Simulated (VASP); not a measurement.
Computed with PBE GGA, VASP's PBE PAW potentials (set 64) (plane waves; VASP).

Input for VASP

KPOINTS:
```
k-points along high-symmetry lines
15
Line-mode
Reciprocal
  0.000000   0.000000   0.000000 ! GAMMA
  0.000000   0.500000   0.000000 ! X

  0.000000   0.500000   0.000000 ! X
  0.500000   0.500000   0.000000 ! M

  0.500000   0.500000   0.000000 ! M
  0.000000   0.000000   0.000000 ! GAMMA

  0.000000   0.000000   0.000000 ! GAMMA
  0.500000   0.500000   0.500000 ! R

  0.500000   0.500000   0.500000 ! R
  0.000000   0.500000   0.000000 ! X

  0.500000   0.500000   0.500000 ! R
  0.500000   0.500000   0.000000 ! M
```

### POSCAR
```
BaCd3O4
1
    5.0482741392    -0.0000000000    -0.0000000000
    0.0000000000     5.0482741392     0.0000000000
    0.0000000000     0.0000000000     5.0482741392
Cd O Ba
3 4 1
Direct
  0.0000000000   0.0000000000   0.0000000000
  0.5000000000   0.5000000000   0.0000000000
  0.5000000000   0.0000000000   0.5000000000
  0.5000000000   0.5000000000   0.5000000000
  0.0000000000   0.0000000000   0.5000000000
  0.0000000000   0.5000000000   0.0000000000
  0.5000000000   0.0000000000   0.0000000000
  0.0000000000   0.5000000000   0.5000000000
```

**INCAR**
```
! general
SYSTEM   =  BaCd3O4
PREC     =  Accurate
ENCUT    =  500   ! plane-wave cut-off (eV)
LREAL    =  F
LASPH    =  T
ICHARG   =  11   ! fixed density

! electronic loop
EDIFF    =  1E-6   ! SCF stop (eV)
NELM     =  100   ! most electronic steps
ALGO     =  Normal   ! blocked Davidson
LMAXMIX  =  4

! smearing
ISMEAR   =  0
SIGMA    =  0.05

! functional
GGA      =  PE   ! PBE

! output
LWAVE    =  F
LCHARG   =  F
```

POTCAR, in this order: Cd O Ba_sv (PBE.64 set). Program: vasp_std. Read from the step before: CHGCAR.

Output of the run:

### OSZICAR
```
       N       E                     dE             d eps       ncg     rms          rms(c)
DAV:   1     0.570380983871E+03    0.57038E+03   -0.37048E+04  7624   0.160E+03
DAV:   2     0.949009011956E+01   -0.56089E+03   -0.54498E+03  8580   0.409E+02
DAV:   3    -0.321068507647E+02   -0.41597E+02   -0.41117E+02  8834   0.112E+02
DAV:   4    -0.331342061433E+02   -0.10274E+01   -0.10173E+01  9920   0.136E+01
DAV:   5    -0.331469612731E+02   -0.12755E-01   -0.12749E-01  8872   0.136E+00
DAV:   6    -0.331472549018E+02   -0.29363E-03   -0.29362E-03 11132   0.167E-01
DAV:   7    -0.331472573528E+02   -0.24510E-05   -0.24511E-05  8292   0.138E-02
DAV:   8    -0.331472573855E+02   -0.32742E-07   -0.32759E-07  6062   0.143E-03
   1 F= -.33147257E+02 E0= -.33141143E+02  d E =-.122282E-01
```

**OUTCAR**
```
 val. band max:        1.7013001644   @ k =   0.3929   0.3929   0.0000

 cond. band min:       1.7026484462   @ k =   0.3571   0.5000   0.0000



 k-point     1 :       0.0000    0.0000    0.0000
  band No.  band energies     occupation
      1     -22.8048      2.00000
      2     -15.0715      2.00000
      3     -14.6599      2.00000
      4     -14.6599      2.00000
      5     -14.4498      2.00000
      6      -8.6824      2.00000
      7      -8.6824      2.00000
      8      -8.6824      2.00000
      9      -5.9819      2.00000
     10      -5.9819      2.00000
     11      -5.9819      2.00000
     12      -5.6884      2.00000
     13      -5.6884      2.00000
     14      -5.6884      2.00000
     15      -5.5693      2.00000
     16      -5.5693      2.00000
     17      -5.4680      2.00000
     18      -5.4095      2.00000
     19      -5.4095      2.00000
     20      -5.4095      2.00000
     21      -5.3601      2.00000
     22      -5.3601      2.00000
     23      -5.2852      2.00000
     24      -1.5885      2.00000
     25      -1.5885      2.00000
     26      -1.5885      2.00000
     27      -0.5313      2.00000
     28      -0.5313      2.00000
     29      -0.5313      2.00000
     30       0.0585      2.00000
     31       0.0585      2.00000
     32       0.0585      2.00000
     33       0.4510      2.00000
     34       1.6285      1.96048
     35       1.6285      1.96048
     36       1.6285      1.96048
     37       3.5549      0.00000
     38       3.5549      0.00000
     39       7.4699      0.00000
     40       7.4699      0.00000
     41       7.4699      0.00000
     42       8.9042      0.00000

 k-point     2 :       0.0000    0.0357    0.0000
  band No.  band energies     occupation
      1     -22.8044      2.00000
      2     -15.0708      2.00000
      3     -14.6629      2.00000
      4     -14.6593      2.00000
      5     -14.4518      2.00000
      6      -8.6827      2.00000
      7      -8.6827      2.00000
...
```

PBE makes this cell a metal: the "val. band max" and "cond. band min" in the log are only the levels next to the Fermi level, not the edges of a gap. That Fermi level and the occupations come from the k-points of the path alone, not from a full mesh. The density is held fixed in this step, so its total energy and stress have no physical meaning. Unless said otherwise, spin-orbit coupling is left out, though it shifts the bands of the heavy elements here.

The structure was generated: BaCd3O4 was put into an ordered model structure (Pm-3m), which need not be its known phase. It was relaxed first, which changed the volume by +9 %.
